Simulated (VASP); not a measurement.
# GdBr3 (Fm-3m) in VASP: a series of runs, part 2 of 2

VASP 6.6.1.

### 4 Single point, PBEsol, collinear spin, ferromagnetic start (24.77 Å³/atom)

This run uses another cell than the first one, of 24.77 Å³/atom.

File INCAR:

```
SYSTEM = GdBr3
PREC = Accurate
ENCUT = 520
EDIFF = 1E-6
ISMEAR = 0
SIGMA = 0.05
LREAL = .FALSE.
LASPH = .TRUE.
NELM = 150
ALGO = Normal
ISIF = 2
LWAVE = .FALSE.
LCHARG = .FALSE.
ISPIN = 2
MAGMOM = 7.56 0 0 0
LORBIT = 11
LMAXMIX = 6
GGA = PS
NBANDS = 32
```

File KPOINTS:

```
Automatic mesh
0
G
  8 8 8
  0 0 0
```

File POSCAR:

```
GdBr3
1.0
    0.0000000000      3.6727024622      3.6727024622
    3.6727024622      0.0000000000      3.6727024622
    3.6727024622      3.6727024622      0.0000000000
Gd Br
1 3
Direct
    0.0000000000      0.0000000000      0.0000000000
    0.5000000000      0.5000000000      0.5000000000
    0.2500000000      0.2500000000      0.2500000000
    0.7500000000      0.7500000000      0.7500000000
```

Potentials or basis: VASP PAW PBE potentials, release 64 (Gd, Br).

The run is started by

```bash
> cat potpaw_PBE.64/Gd/POTCAR potpaw_PBE.64/Br/POTCAR > POTCAR
> mpirun -np 1 vasp_std > vasp.out
```

OUTCAR:

```text
SYSTEM = GdBr3
   PREC = Accurate
   ENCUT = 520
   EDIFF = 1E-6
   ISMEAR = 0
   LREAL = .FALSE.
   LASPH = .TRUE.
   NELM = 150
   ISIF = 2
   ISPIN = 2
   LORBIT = 11
   GGA = PS

 ion  position               nearest neighbor table
   1  0.000  0.000  0.000-
   2  0.500  0.500  0.500-
   3  0.250  0.250  0.250-
   4  0.750  0.750  0.750-

  LATTYP: Found a face centered cubic cell.
 ALAT       =     7.3454049244

  Lattice vectors:

 A1 = (   0.0000000000,   3.6727024622,   3.6727024622)
 A2 = (   3.6727024622,   0.0000000000,   3.6727024622)
 A3 = (   3.6727024622,   3.6727024622,   0.0000000000)

Analysis of symmetry for initial positions (statically):
=====================================================================
 Subroutine PRICEL returns:
 Original cell was already a primitive cell.

 Routine SETGRP: Setting up the symmetry group for a
 face centered cubic supercell.

 Subroutine GETGRP returns: Found 48 space group operations
 (whereof 48 operations were pure point group operations)
 out of a pool of 48 trial point group operations.

The static configuration has the point symmetry O_h .

Analysis of symmetry for dynamics (positions and initial velocities):
=====================================================================
 Subroutine PRICEL returns:
 Original cell was already a primitive cell.

 Routine SETGRP: Setting up the symmetry group for a
 face centered cubic supercell.

 Subroutine GETGRP returns: Found 48 space group operations
 (whereof 48 operations were pure point group operations)
 out of a pool of 48 trial point group operations.

The dynamic configuration has the point symmetry O_h .

Analysis of structural, dynamic, and magnetic symmetry:
=====================================================================
 Subroutine PRICEL returns:
 Original cell was already a primitive cell.

 Routine SETGRP: Setting up the symmetry group for a
 face centered cubic supercell.

 Subroutine GETGRP returns: Found 48 space group operations
 (whereof 48 operations were pure point group operations)
 out of a pool of 48 trial point group operations.

The overall configuration has the point symmetry O_h .

 Subroutine INISYM returns: Found 48 space group operations
 (whereof 48 operations are pure point group operations),
 and found     1 'primitive' translations

----------------------------------------------------------------------------------------

                                     Primitive cell

  volume of cell :      99.0803

  direct lattice vectors                    reciprocal lattice vectors
     0.000000000  3.672702462  3.672702462    -0.136139534  0.136139534  0.136139534
     3.672702462  0.000000000  3.672702462     0.136139534 -0.136139534  0.136139534
     3.672702462  3.672702462  0.000000000     0.136139534  0.136139534 -0.136139534

  length of vectors
     5.193985633  5.193985633  5.193985633     0.235800589  0.235800589  0.235800589

  position of ions in fractional coordinates (direct lattice)
     0.000000000  0.000000000  0.000000000
     0.500000000  0.500000000  0.500000000
     0.250000000  0.250000000  0.250000000
[... 79 lines left out ...]
   NELM   =    150;   NELMIN=  2; NELMDL= -5     # of ELM steps
   EDIFF  = 0.1E-05   stopping-criterion for ELM
   LREAL  =      F    real-space projection
   EDIFFG = 0.1E-04   stopping-criterion for IOM
   NSW    =      0    number of steps for IOM
   IBRION =     -1    ionic relax: 0-MD 1-quasi-New 2-CG
   NFREE  =      0    steps in history (QN), initial steepest desc. (CG)
   ISIF   =      2    stress and relaxation
   ISYM   =      2    0-nonsym 1-usesym 2-fastsym
   POTIM  = 0.5000    time-step for ionic-motion
   TEBEG  =    0.0;   TEEND  =   0.0 temperature during run
   PSTRESS=    0.0 pullay stress
   NELECT =      39.0000    total number of electrons
   NUPDOWN=      -1.0000    fix difference up-down
   EMIN   =  10.00;   EMAX   =-10.00  energy-range for DOS
   EFERMI =   0.00;   METHOD = LEGACY
   ISMEAR =     0;   SIGMA  =   0.05  broadening in eV -4-tet -1-fermi 0-gaus
   EFERMI_NEDOS =   21; number of points for ismear=-14 and -15
   IALGO  =     38    algorithm
   IMIX   =      4    mixing-type and parameters
     AMIX     =   0.40;   BMIX     =  1.00
     AMIX_MAG =   1.60;   BMIX_MAG =  1.00
  volume/ion in A,a.u.               =      24.77       167.16
  Fermi-wavevector in a.u.,A,eV,Ry     =   1.199777  2.267250 19.585116  1.439465
  Thomas-Fermi vector in A             =   2.335631
   LORBIT       =     11    0 simple, 1 ext, 2 COOP (PROOUT), +10 PAW based schemes
   GGA     = PS    functional components
   LHFCALC =     F    Hartree Fock is set to
   AEXX    =    0.0000 exact exchange contribution
   IVDW    =     0    specifies the selected vdW correction
   LEPSILON=     F    determine dielectric tensor
   LRPA    =     F    only Hartree local field effects (RPA)
 spin polarized calculation
 Gauss-broadening in eV      SIGMA  =   0.05
  energy-cutoff  :      520.00
  volume of cell :       99.08
 maximum number of plane-waves:      2698
   NGX = 19   NGY = 19   NGZ = 19

 number of electron      38.9999988 magnetization       7.0002583

 Free energy of the ion-electron system (eV)
  ---------------------------------------------------
  ext. energy  EPLUGINS =         0.00000000
  ---------------------------------------------------
  free energy    TOTEN  =       -23.19139206 eV

  energy without entropy =      -23.19139206  energy(sigma->0) =      -23.19139206

 E-fermi :   3.3806     XC(G=0): -10.1645

 val. band max:        3.1782478668   @ k =   0.5000   0.5000   0.0000
 cond. band min:       3.6799312445   @ k =   0.5000   0.0000   0.0000
 fundamental gap:      0.5016833777
 Fermi energy:         3.3806476149

 spin component 1

 k-point     1 :       0.0000    0.0000    0.0000
  band No.  band energies     occupation
      1     -42.1854      1.00000
      2     -19.4944      1.00000
      3     -19.4944      1.00000
      4     -19.4944      1.00000
      5     -12.3063      1.00000
      6     -10.9226      1.00000
[... 805 lines left out ...]
     30      10.5503      0.00000
     31      11.0415      0.00000

 [... further k-points ...]

 spin component 2

 k-point     1 :       0.0000    0.0000    0.0000
  band No.  band energies     occupation
      1     -39.1078      1.00000
      2     -17.2990      1.00000
      3     -17.2990      1.00000
      4     -17.2990      1.00000
      5     -12.2816      1.00000
      6     -10.9145      1.00000
[... 805 lines left out ...]
     30      10.8182      0.00000
     31      11.3262      0.00000

 [... further k-points ...]

 [bands above 31 left out]

------------------------ aborting loop because EDIFF is reached ----------------------------------------

  FORCE on cell =-STRESS in cart. coord.  units (eV):
  Direction    XX          YY          ZZ          XY          YZ          ZX
  --------------------------------------------------------------------------------------
  -------------------------------------------------------------------------------------
  Total       -0.6713411     -0.6713411     -0.6713411     -0.0000000      0.0000000      0.0000000
  in kB      -10.8559181    -10.8559181    -10.8559181     -0.0000000      0.0000000      0.0000000
  external PRESSURE =     -10.8559181 kB  Pullay stress =       0.0000000 kB

 VOLUME and BASIS-vectors are now :
 -----------------------------------------------------------------------------
  energy-cutoff  :      520.00
  volume of cell :       99.08
      direct lattice vectors                 reciprocal lattice vectors
     0.000000000  3.672702462  3.672702462    -0.136139534  0.136139534  0.136139534
     3.672702462  0.000000000  3.672702462     0.136139534 -0.136139534  0.136139534
     3.672702462  3.672702462  0.000000000     0.136139534  0.136139534 -0.136139534

 POSITION                                       TOTAL-FORCE (eV/Angst)
 -----------------------------------------------------------------------------------
      0.00000      0.00000      0.00000        -0.000000      0.000000     -0.000000
      3.67270      3.67270      3.67270        -0.000000      0.000000     -0.000000
      1.83635      1.83635      1.83635         0.000000      0.000000      0.000000
      5.50905      5.50905      5.50905        -0.000000     -0.000000     -0.000000
 -----------------------------------------------------------------------------------
    total drift:                               -0.000000      0.000000      0.000000

  FREE ENERGIE OF THE ION-ELECTRON SYSTEM (eV)
  ---------------------------------------------------
  free  energy   TOTEN  =       -23.1913920647 eV

  energy  without entropy=      -23.1913920647  energy(sigma->0) =      -23.19139206

 total charge

# of ion       s       p       d       f       tot
--------------------------------------------------
    1        2.006   5.583   0.317   7.094  14.999
    2        1.619   3.218   0.020   0.000   4.857
    3        1.613   3.208   0.027   0.000   4.848
    4        1.613   3.208   0.027   0.000   4.848
--------------------------------------------------
tot          6.850  15.217   0.391   7.094  29.552

 magnetization (x)

# of ion       s       p       d       f       tot
--------------------------------------------------
    1       -0.006  -0.075   0.048   6.744   6.710
    2        0.001   0.035   0.000   0.000   0.037
    3        0.001   0.004   0.001   0.000   0.006
    4        0.001   0.004   0.001   0.000   0.006
--------------------------------------------------
tot         -0.003  -0.031   0.049   6.744   6.759
```

stdout:

```text
POSCAR found type information on POSCAR GdBr
 POSCAR found :  2 types and       4 ions
 scaLAPACK will be used
 -----------------------------------------------------------------------------
|                                                                             |
|                                                                             |
|     You enforced a specific xc type in the INCAR file but a different       |
|     I HOPE YOU KNOW WHAT YOU ARE DOING!                                     |
|                                                                             |
 -----------------------------------------------------------------------------

 LDA part: xc-table for (Slater+PW92), standard interpolation
 POSCAR, INCAR and KPOINTS ok, starting setup
 FFT: planning ... GRIDC
 FFT: planning ... GRID_SOFT
 FFT: planning ... GRID
 WAVECAR not read
 entering main loop
```

Run time: 20 min. Hardware: 1 thread of Intel Xeon 8259CL, shared host; peak memory 0.4 GiB.

What came out:

```
Free energy                                           : -23.1914 eV
Pressure                                              : -1.1 GPa
Band gap on the k mesh                                : 0.50 eV (least direct gap 0.52 eV)
Net moment                                            : 7.00 μB per cell
Site moments                                          : Gd +6.71; Br +0.04, +0.01 (each value once) μB
Valence electrons inside the program's atomic spheres : Gd 15.00; Br 4.86, 4.85 (each value once)
```

Caveat: the PAW data sets were made with another functional, which shifts forces and pressure a little; spin-orbit coupling is left out, which moves the levels of the heavy elements; semilocal functionals describe open f shells poorly, which spoils levels, moments and volumes. A k mesh can miss the band edges.

### 5 Overview

| cell | gap on the mesh (eV) | pressure (GPa) | moment (μB) |
| --- | --- | --- | --- |
| a = 5.090 Å, angles 60.0°, 4 atoms | 0.62 | 2.5 | 7.00 |
| a = 5.125 Å, angles 60.0°, 4 atoms | 0.58 | 1.1 | 7.00 |
| a = 5.194 Å, angles 60.0°, 4 atoms | 0.50 | -1.1 | 7.00 |

Alike in all rows: task single point; level PBEsol; potentials or basis VASP PAW PBE potentials, release 64 (Gd, Br); spin collinear, ferromagnetic start; k mesh 8 × 8 × 8; cutoff (eV) 520; smearing gaussian 0.05 eV.

Caveats: the PAW data sets were made with another functional, which shifts forces and pressure a little; spin-orbit coupling is left out, which moves the levels of the heavy elements; semilocal functionals describe open f shells poorly, which spoils levels, moments and volumes.

Total energies depend on the potentials used, so only differences within one code and one set of settings carry meaning.
